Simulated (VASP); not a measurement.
All values below come from PBE GGA, VASP's PBE PAW potentials (set 64) (plane waves; VASP).

Input for VASP

**INCAR**
```
! general
SYSTEM   =  In8As7Sb
PREC     =  Accurate
ENCUT    =  400
LREAL    =  Auto
LASPH    =  .TRUE.

! electronic loop
EDIFF    =  1E-6
NELM     =  100
ALGO     =  Normal
LMAXMIX  =  4

! smearing
ISMEAR   =  1
SIGMA    =  0.1

! functional
GGA      =  PE

! ions
IBRION   =  2
NSW      =  60
ISIF     =  3
EDIFFG   =  -0.02

! output
LWAVE    =  .FALSE.
LCHARG   =  .FALSE.
```

### KPOINTS
```
Automatic mesh
0
Gamma
4 4 4
0 0 0
```

### POSCAR
```
In8As7Sb
1
    0.0000000000     6.2518434290     6.2518434290
    6.2518434290     0.0000000000     6.2518434290
    6.2518434290     6.2518434290     0.0000000000
In Sb As
8 1 7
Direct
  0.9958211136   0.9958211136   0.9958211136
  0.9958211136   0.9958211136   0.5125366592
  0.9958211136   0.5125366592   0.9958211136
  0.9995990136   0.5001336621   0.5001336621
  0.5125366592   0.9958211136   0.9958211136
  0.5001336621   0.9995990136   0.5001336621
  0.5001336621   0.5001336621   0.9995990136
  0.5001336621   0.5001336621   0.5001336621
  0.1250000000   0.1250000000   0.1250000000
  0.1248965781   0.1248965781   0.6251034219
  0.1248965781   0.6251034219   0.1248965781
  0.1248965781   0.6251034219   0.6251034219
  0.6251034219   0.1248965781   0.1248965781
  0.6251034219   0.1248965781   0.6251034219
  0.6251034219   0.6251034219   0.1248965781
  0.6250000000   0.6250000000   0.6250000000
```

POTCAR, in this order: In_d Sb As (PBE.64 set). Program: vasp_std.

What VASP printed:

File OSZICAR:
```
       N       E                     dE             d eps       ncg     rms          rms(c)
DAV:   1     0.133517949139E+04    0.13352E+04   -0.53459E+04  1376   0.151E+03
DAV:   2     0.140286022705E+03   -0.11949E+04   -0.11597E+04  1376   0.421E+02
DAV:   3    -0.488465548742E+02   -0.18913E+03   -0.18201E+03  1578   0.192E+02
DAV:   4    -0.620215843646E+02   -0.13175E+02   -0.12999E+02  1624   0.501E+01
DAV:   5    -0.626415977146E+02   -0.62001E+00   -0.61773E+00  1944   0.998E+00    0.125E+01
DAV:   6    -0.608900774115E+02    0.17515E+01   -0.36056E+00  1768   0.135E+01    0.641E+00
DAV:   7    -0.607840481085E+02    0.10603E+00   -0.18337E+00  1824   0.478E+00    0.185E+00
DAV:   8    -0.607839520380E+02    0.96071E-04   -0.26693E-01  1782   0.361E+00    0.879E-01
DAV:   9    -0.607843759558E+02   -0.42392E-03   -0.29414E-02  1792   0.135E+00    0.565E-01
DAV:  10    -0.607872720822E+02   -0.28961E-02   -0.69304E-03  1918   0.538E-01    0.257E-01
DAV:  11    -0.607880143180E+02   -0.74224E-03   -0.12298E-03  1880   0.224E-01    0.425E-02
DAV:  12    -0.607880291617E+02   -0.14844E-04   -0.11694E-04  2052   0.855E-02    0.292E-02
DAV:  13    -0.607880417278E+02   -0.12566E-04   -0.43036E-05  1512   0.274E-02    0.106E-02
DAV:  14    -0.607880450331E+02   -0.33053E-05   -0.57432E-06  1490   0.256E-02    0.961E-03
DAV:  15    -0.607880456654E+02   -0.63228E-06   -0.31635E-06  1072   0.127E-02
   1 F= -.60788046E+02 E0= -.60788215E+02  d E =-.607880E+02
       N       E                     dE             d eps       ncg     rms          rms(c)
DAV:   1    -0.608033251572E+02   -0.15280E-01   -0.46870E-01  1826   0.560E+00    0.814E-01
DAV:   2    -0.607910873117E+02    0.12238E-01   -0.40431E-02  1824   0.176E+00    0.285E-01
DAV:   3    -0.607890754963E+02    0.20118E-02   -0.82707E-03  1960   0.766E-01    0.181E-01
DAV:   4    -0.607891095866E+02   -0.34090E-04   -0.48599E-04  1730   0.111E-01    0.160E-01
DAV:   5    -0.607890933005E+02    0.16286E-04   -0.28284E-05  1828   0.304E-02    0.115E-01
DAV:   6    -0.607890987364E+02   -0.54359E-05   -0.61361E-05  1698   0.347E-02    0.408E-02
DAV:   7    -0.607891004892E+02   -0.17529E-05   -0.71428E-06  1336   0.262E-02    0.244E-02
DAV:   8    -0.607891012465E+02   -0.75730E-06   -0.13608E-06   902   0.955E-03
   2 F= -.60789101E+02 E0= -.60789255E+02  d E =-.105558E-02
       N       E                     dE             d eps       ncg     rms          rms(c)
DAV:   1    -0.607927985689E+02   -0.36981E-02   -0.12197E-01  1826   0.287E+00    0.413E-01
DAV:   2    -0.607896143881E+02    0.31842E-02   -0.10446E-02  1832   0.894E-01    0.145E-01
DAV:   3    -0.607890966353E+02    0.51775E-03   -0.21610E-03  1968   0.392E-01    0.920E-02
DAV:   4    -0.607891076644E+02   -0.11029E-04   -0.12711E-04  1730   0.565E-02    0.818E-02
DAV:   5    -0.607891073400E+02    0.32445E-06   -0.68679E-06  1388   0.147E-02
   3 F= -.60789107E+02 E0= -.60789253E+02  d E =-.106167E-02
       N       E                     dE             d eps       ncg     rms          rms(c)
DAV:   1    -0.607900234253E+02   -0.91576E-03   -0.28356E-02  1820   0.139E+00    0.199E-01
DAV:   2    -0.607893197109E+02    0.70371E-03   -0.24106E-03  1824   0.427E-01    0.701E-02
DAV:   3    -0.607891928450E+02    0.12687E-03   -0.49113E-04  1960   0.186E-01    0.452E-02
DAV:   4    -0.607891923597E+02    0.48537E-06   -0.28103E-05  1724   0.264E-02    0.409E-02
DAV:   5    -0.607891867002E+02    0.56595E-05   -0.10391E-06   802   0.714E-03    0.286E-02
DAV:   6    -0.607891749005E+02    0.11800E-04   -0.51161E-06  1182   0.851E-03    0.913E-03
DAV:   7    -0.607891748995E+02    0.10605E-08   -0.57574E-07   796   0.559E-03
   4 F= -.60789175E+02 E0= -.60789325E+02  d E =-.112923E-02
       N       E                     dE             d eps       ncg     rms          rms(c)
DAV:   1    -0.607893049686E+02   -0.13007E-03   -0.63186E-02  1450   0.813E-01    0.102E-01
DAV:   2    -0.607895881956E+02   -0.28323E-03   -0.30463E-03  1922   0.244E-01    0.368E-02
DAV:   3    -0.607895759319E+02    0.12264E-04   -0.83955E-05  1804   0.712E-02    0.260E-02
DAV:   4    -0.607895708716E+02    0.50603E-05   -0.12488E-05  1692   0.339E-02    0.134E-02
DAV:   5    -0.607895704305E+02    0.44107E-06   -0.63729E-06  1448   0.157E-02
   5 F= -.60789570E+02 E0= -.60789729E+02  d E =-.395531E-03
       N       E                     dE             d eps       ncg     rms          rms(c)
DAV:   1    -0.607882204886E+02    0.13504E-02   -0.35229E-01  1420   0.191E+00    0.241E-01
DAV:   2    -0.607897916216E+02   -0.15711E-02   -0.16944E-02  1928   0.582E-01    0.856E-02
DAV:   3    -0.607897276990E+02    0.63923E-04   -0.45833E-04  1810   0.163E-01    0.604E-02
DAV:   4    -0.607897012383E+02    0.26461E-04   -0.68042E-05  1720   0.730E-02    0.314E-02
DAV:   5    -0.607896978783E+02    0.33600E-05   -0.32031E-05  1648   0.341E-02    0.121E-02
DAV:   6    -0.607896995645E+02   -0.16862E-05   -0.48596E-06  1384   0.956E-03    0.453E-03
DAV:   7    -0.607896995318E+02    0.32740E-07   -0.88143E-07   832   0.627E-03
   6 F= -.60789700E+02 E0= -.60789881E+02  d E =-.524632E-03
```

**OUTCAR**
```
------------------------ aborting loop because EDIFF is reached ----------------------------------------
  FORCE on cell =-STRESS in cart. coord.  units (eV):
  Direction    XX          YY          ZZ          XY          YZ          ZX
  --------------------------------------------------------------------------------------
  Total        0.2426698      0.2426698      0.2426698     -0.0000000      0.0000000      0.0000000
  in kB        0.7993584      0.7993584      0.7993584     -0.0000000      0.0000000      0.0000000
  external PRESSURE =       0.7993584 kB  Pullay stress =       0.0000000 kB
  volume of cell :      486.39
      direct lattice vectors                 reciprocal lattice vectors
    -0.000000000  6.241921061  6.241921061    -0.080103544  0.080103544  0.080103544
     6.241921061  0.000000000  6.241921061     0.080103544 -0.080103544  0.080103544
     6.241921061  6.241921061  0.000000000     0.080103544  0.080103544 -0.080103544
 POSITION                                       TOTAL-FORCE (eV/Angst)
 -----------------------------------------------------------------------------------
     12.42862     12.42862     12.42862         0.008262      0.008262      0.008262
      9.41810      9.41810     12.42862        -0.008262     -0.008262      0.008262
      9.41810     12.42862      9.41810        -0.008262      0.008262     -0.008262
      6.24668      9.35812      9.35812        -0.007214      0.007214      0.007214
     12.42862      9.41810      9.41810         0.008262     -0.008262     -0.008262
      9.35812      6.24668      9.35812         0.007214     -0.007214      0.007214
      9.35812      9.35812      6.24668         0.007214      0.007214     -0.007214
      6.24668      6.24668      6.24668        -0.007214     -0.007214     -0.007214
      1.56048      1.56048      1.56048        -0.000000      0.000000     -0.000000
      4.68144      4.68144      1.56756        -0.000000      0.000000     -0.014505
      4.68144      1.56756      4.68144        -0.000000     -0.014505     -0.000000
      7.79533      4.68144      4.68144         0.014505      0.000000     -0.000000
      1.56756      4.68144      4.68144        -0.014505      0.000000     -0.000000
      4.68144      7.79533      4.68144        -0.000000      0.014505     -0.000000
      4.68144      4.68144      7.79533        -0.000000      0.000000      0.014505
      7.80240      7.80240      7.80240        -0.000000      0.000000     -0.000000
 -----------------------------------------------------------------------------------
    total drift:                                0.000002      0.000002      0.000002
  FREE ENERGIE OF THE ION-ELECTRON SYSTEM (eV)
  ---------------------------------------------------
  free  energy   TOTEN  =       -60.7896995318 eV

  energy  without entropy=      -60.7902448236  energy(sigma->0) =      -60.78988130

 reached required accuracy - stopping structural energy minimisation
```
(Selected blocks of OUTCAR.)

### CONTCAR
```
In8As7Sb
   1.00000000000000
    -0.0000000000000000    6.2419210605608830    6.2419210605608830
     6.2419210605608830    0.0000000000000000    6.2419210605608830
     6.2419210605608830    6.2419210605608830    0.0000000000000000
  In              Sb              As
     8     1     7
Direct
     0.9955767946178500    0.9955767946178500    0.9955767946178500
     0.9955767946178500    0.9955767946178500    0.5132696161464573
     0.9955767946178500    0.5132696161464573    0.9955767946178500
     0.9988567854187675    0.5003810714937412    0.5003810714937412
     0.5132696161464573    0.9955767946178500    0.9955767946178500
     0.5003810714937412    0.9988567854187675    0.5003810714937412
     0.5003810714937412    0.5003810714937412    0.9988567854187675
     0.5003810714937412    0.5003810714937412    0.5003810714937412
     0.1250000000000000    0.1250000000000000    0.1250000000000000
     0.1255667575718813    0.1255667575718813    0.6244332424281187
     0.1255667575718813    0.6244332424281187    0.1255667575718813
     0.1255667575718813    0.6244332424281187    0.6244332424281187
     0.6244332424281187    0.1255667575718813    0.1255667575718813
     0.6244332424281187    0.1255667575718813    0.6244332424281187
     0.6244332424281187    0.6244332424281187    0.1255667575718813
     0.6250000000000000    0.6250000000000000    0.6250000000000000
```

### OUTCAR
```
 val. band max:        3.9864965772   @ k =   0.0000   0.0000   0.0000

 cond. band min:       4.5989605773   @ k =   0.0000   0.0000   0.0000


 Fermi energy:         3.9953078216

 k-point     1 :       0.0000    0.0000    0.0000
  band No.  band energies     occupation
      1     -10.5327      2.00000
      2     -10.5108      2.00000
      3     -10.5108      2.00000
      4     -10.4697      2.00000
      5     -10.4697      2.00000
      6     -10.4697      2.00000
      7     -10.3999      2.00000
      8     -10.3999      2.00000
      9     -10.3999      2.00000
     10     -10.3917      2.00000
     11     -10.3770      2.00000
     12     -10.3770      2.00000
     13     -10.3770      2.00000
     14     -10.3413      2.00000
     15     -10.3413      2.00000
     16     -10.3413      2.00000
     17     -10.3407      2.00000
     18     -10.3407      2.00000
     19     -10.3180      2.00000
     20     -10.3180      2.00000
     21     -10.3180      2.00000
     22     -10.3116      2.00000
     23     -10.3116      2.00000
     24     -10.3116      2.00000
     25     -10.3077      2.00000
     26     -10.3077      2.00000
     27     -10.2864      2.00000
     28     -10.2864      2.00000
     29     -10.2864      2.00000
     30     -10.2557      2.00000
     31     -10.2557      2.00000
     32     -10.2557      2.00000
     33     -10.2248      2.00000
     34     -10.2248      2.00000
     35     -10.2248      2.00000
     36     -10.2125      2.00000
     37     -10.2125      2.00000
     38     -10.2062      2.00000
     39     -10.2062      2.00000
     40     -10.2062      2.00000
     41      -7.4157      2.00000
     42      -6.2649      2.00000
     43      -6.2649      2.00000
     44      -6.2649      2.00000
     45      -6.1025      2.00000
     46      -5.8132      2.00000
     47      -5.8132      2.00000
     48      -4.7437      2.00000
     49      -1.6381      2.00000
     50      -1.6381      2.00000
     51      -1.6381      2.00000
...
```

The printed band edges don't bound a real gap: the Fermi energy lies almost on the level called the valence band maximum, which is only partly filled, so PBE makes this ordered 16-atom alloy cell a metal with zero gap.

Unless said otherwise, spin-orbit coupling is left out, though it shifts the bands of the heavy elements here.
